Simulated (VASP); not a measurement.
Input of a VASP 6.6.1 run:

The input INCAR:

```
SYSTEM = SrSeBr
ALGO     = Fast           ! electronic algorithm
EDIFF    = 1E-7           ! SCF threshold, eV
ENCUT    = 520            ! plane-wave cutoff, eV
GGA      = PE             ! functional
ISIF     = 2              ! what is computed and relaxed
ISMEAR   = -1             ! smearing method
LASPH    = .TRUE.         ! aspherical terms in the spheres
LCHARG   = .FALSE.        ! write CHGCAR
LREAL    = .FALSE.        ! projectors in reciprocal space
LWAVE    = .FALSE.        ! write WAVECAR
NBANDS   = 32             ! bands
NELM     = 100            ! most SCF steps
PREC     = Accurate       ! precision mode
SIGMA    = 0.1            ! smearing width, eV
```

KPOINTS

```
k-points
0
G
  4 4 3
  0 0 0
```

The input POSCAR:

```
SrSeBr
1.0
    4.5537779200      0.0710502500      0.0649221200
    0.0710502500      4.5553302600     -0.0365820200
    0.1094831000     -0.0616905300      7.9336895400
Sr Se Br
2 2 2
Direct
    0.2420220000      0.2748450000      0.1723090000
    0.7597940000      0.6758210000      0.8413550000
    0.7531820000      0.2419150000      0.0310010000
    0.3011660000      0.7592960000      0.0121900000
    0.2038580000      0.1395240000      0.6473180000
    0.7930220000      0.8022230000      0.3325930000
```

Potentials or basis: VASP PAW PBE potentials, release 64 (Sr_sv, Se, Br).

The run is started by

```sh
$ cat potpaw_PBE.64/Sr_sv/POTCAR potpaw_PBE.64/Se/POTCAR potpaw_PBE.64/Br/POTCAR > POTCAR
$ mpirun -np 1 vasp_std > vasp.out
```

**Question.** Estimate the band gap on the k mesh.

**Answer.** None (metal or under the smearing width).

**Question.** Predict the pressure.

**Answer.** 18.8 GPa.

Forces in eV/Å, atoms in the order of the input:
```
Sr  -0.040 -0.413  6.040
Sr   2.912  2.117 -6.045
Se  -0.146 -2.369 -0.797
Se  -2.744  0.712 -0.043
Br   0.100  0.264 -0.020
Br  -0.082 -0.309  0.865
```

Caveat: so large a pressure means that the cell lies far from this level's equilibrium, or that cutoff or potentials fall short; forces of over 1 eV/Å show positions far from the minimum, so gaps and moduli don't describe the material at rest.

Time and hardware: the PBE single point behind this (6 atoms in its input) needed 3 min of wall time on one MPI rank of Intel Xeon Platinum 8488C (Sapphire Rapids). The host was shared, so the time is rough.
